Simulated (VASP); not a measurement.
Data:

```
Mg2Ge
1.0
    0.00000     3.20350     3.20350
    3.20350     0.00000     3.20350
    3.20350     3.20350     0.00000
Mg Ge
2 1
Direct
  0.25000   0.25000   0.25000
  0.75000   0.75000   0.75000
  0.00000   0.00000   0.00000
```

Calculation: PBE GGA, VASP's PBE PAW potentials (set 64) (plane waves; VASP 6.6.1). Numerical set-up: 480 eV cut-off, 8×8×8 Γ-centred mesh, Gaussian smearing of 0.050 eV, potentials Mg Ge_d.

Each row applies one change to this cell, which was relaxed at other settings and keeps the small stress of the first row; at a fixed cut-off the stress holds a Pulay part, so it need not integrate to ΔE exactly. Stress is in GPa, positive when the cell is compressed; gaps are those on the k-mesh, and 0.00 means metallic.

| change | ΔE (meV/atom) | σxx | σyy | σzz | largest shear component, with its sign (GPa) | gap (eV) |
|---|---|---|---|---|---|---|
| none | 0.0 | 0.13 | 0.13 | 0.13 | 0.00 | 0.16 |
| shear strain γ_xy = +0.5 % with the ions relaxed | 0.1 | 0.14 | 0.14 | 0.14 | -0.22 | 0.14 |
| shear strain γ_xy = -0.5 % with the ions relaxed | 0.1 | 0.14 | 0.14 | 0.14 | 0.22 | 0.14 |
| shear strain γ_xy = +1.0 % with the ions relaxed | 0.3 | 0.14 | 0.14 | 0.14 | -0.42 | 0.12 |
| shear strain γ_xy = -1.0 % with the ions relaxed | 0.3 | 0.14 | 0.14 | 0.14 | 0.42 | 0.12 |
| shear strain γ_xy = +1.5 % with the ions relaxed | 0.7 | 0.15 | 0.15 | 0.14 | -0.64 | 0.09 |
| shear strain γ_xy = -1.5 % with the ions relaxed | 0.7 | 0.15 | 0.15 | 0.14 | 0.64 | 0.09 |
| shear strain γ_xy = +2.0 % with the ions relaxed | 1.2 | 0.16 | 0.16 | 0.15 | -0.84 | 0.06 |
| shear strain γ_xy = -2.0 % with the ions relaxed | 1.2 | 0.16 | 0.16 | 0.15 | 0.84 | 0.06 |
| shear strain γ_xy = +2.5 % with the ions relaxed | 1.8 | 0.18 | 0.18 | 0.16 | -1.05 | 0.02 |
| shear strain γ_xy = -2.5 % with the ions relaxed | 1.8 | 0.17 | 0.17 | 0.16 | 1.05 | 0.02 |
| shear strain γ_xy = +3.0 % with the ions relaxed | 2.6 | 0.19 | 0.19 | 0.16 | -1.24 | 0.00 |
| shear strain γ_xy = -3.0 % with the ions relaxed | 2.6 | 0.19 | 0.19 | 0.16 | 1.24 | 0.00 |

Failed runs are left out, and for metals the shear rows, which the mesh's noise covers.

The compound is Mg2Ge in the antifluorite structure.
